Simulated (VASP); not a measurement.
Output of a VASP run:

OSZICAR:
```
       N       E                     dE             d eps       ncg     rms          rms(c)
DAV:   1     0.107475253569E+03    0.10748E+03   -0.14185E+04  1778   0.163E+03
DAV:   2    -0.320535829654E+02   -0.13953E+03   -0.13565E+03  2281   0.340E+02
DAV:   3    -0.359608707507E+02   -0.39073E+01   -0.39041E+01  2295   0.558E+01
DAV:   4    -0.359806694067E+02   -0.19799E-01   -0.19797E-01  2211   0.431E+00
DAV:   5    -0.359808389770E+02   -0.16957E-03   -0.16956E-03  2281   0.357E-01    0.502E+01
DAV:   6    -0.303608403329E+02    0.56200E+01   -0.29534E+01  1973   0.390E+01    0.443E+01
DAV:   7    -0.302712496039E+02    0.89591E-01   -0.75350E-01  2176   0.821E+00    0.294E+01
DAV:   8    -0.302493662648E+02    0.21883E-01   -0.20605E-01  2232   0.487E+00    0.591E+00
DAV:   9    -0.302390336301E+02    0.10333E-01   -0.40929E-02  2134   0.184E+00    0.169E+00
DAV:  10    -0.302390844532E+02   -0.50823E-04   -0.44714E-03  2325   0.533E-01    0.295E-01
DAV:  11    -0.302390569971E+02    0.27456E-04   -0.29322E-04  2050   0.146E-01    0.216E-01
DAV:  12    -0.302390669042E+02   -0.99071E-05   -0.50374E-05  2345   0.543E-02    0.522E-02
DAV:  13    -0.302390678333E+02   -0.92910E-06   -0.20584E-06  2239   0.117E-02    0.151E-02
DAV:  14    -0.302390679993E+02   -0.16604E-06   -0.45881E-07  2029   0.539E-03    0.166E-03
DAV:  15    -0.302390680025E+02   -0.31964E-08   -0.26114E-08  1326   0.146E-03
   1 F= -.30239068E+02 E0= -.30239068E+02  d E =-.375412E-15
```

### OUTCAR
```
------------------------ aborting loop because EDIFF is reached ----------------------------------------
  FORCE on cell =-STRESS in cart. coord.  units (eV):
  Direction    XX          YY          ZZ          XY          YZ          ZX
  --------------------------------------------------------------------------------------
  Total        1.3276868      1.3276868      0.3638998      0.0000000      0.0000000      0.0000000
  in kB       66.5196362     66.5196362     18.2320753      0.0000000      0.0000000      0.0000000
  external PRESSURE =      50.4237825 kB  Pullay stress =       0.0000000 kB
  volume of cell :       31.98
      direct lattice vectors                 reciprocal lattice vectors
     0.000000000  2.510848539  2.536210646    -0.199135867  0.199135867  0.197144508
     2.510848539  0.000000000  2.536210646     0.199135867 -0.199135867  0.197144508
     2.510848539  2.510848539  0.000000000     0.199135867  0.199135867 -0.197144508
 POSITION                                       TOTAL-FORCE (eV/Angst)
 -----------------------------------------------------------------------------------
      0.00000      0.00000      0.00000        -0.000000     -0.000000      0.000000
      1.25542      1.25542      1.26811         0.000000      0.000000      0.000000
      3.76627      3.76627      3.80432         0.000000      0.000000     -0.000000
 -----------------------------------------------------------------------------------
    total drift:                                0.000000     -0.000000      0.000000
  FREE ENERGIE OF THE ION-ELECTRON SYSTEM (eV)
  ---------------------------------------------------
  free  energy   TOTEN  =       -30.2390680025 eV

  energy  without entropy=      -30.2390680025  energy(sigma->0) =      -30.23906800
```
(Selected blocks of OUTCAR.)

File POSCAR:
```
HfO2
1
    0.0000000000     2.5108485391     2.5362106455
    2.5108485391     0.0000000000     2.5362106455
    2.5108485391     2.5108485391     0.0000000000
Hf O
1 2
Direct
  0.0000000000   0.0000000000   0.0000000000
  0.2500000000   0.2500000000   0.2500000000
  0.7500000000   0.7500000000   0.7500000000
```

Problem. Write an INCAR and KPOINTS that could have produced this output.

Solution. One answer among several that fit: the input of the run itself, PBE GGA, plane waves, VASP's PBE PAW potentials (set 64).

### INCAR
```
SYSTEM  =  HfO2
PREC  =  Accurate; ENCUT  =  600; LREAL  =  F
LASPH  =  T
EDIFF  =  1E-7; NELM  =  100; ALGO  =  Normal
LMAXMIX  =  6
ISMEAR  =  0; SIGMA  =  0.05
GGA  =  PE
ISIF  =  2
LWAVE  =  F; LCHARG  =  F
```

KPOINTS:
```
Automatic mesh
0
Gamma
8 8 8
0 0 0
```

POTCAR, in this order: Hf_pv O (PBE.64 set). Program: vasp_std.

The compound is HfO2 in the fluorite structure, the high-temperature cubic form, which is unstable at 0 K; the monoclinic form is the stable one. This cell was strained or had an atom moved on purpose.
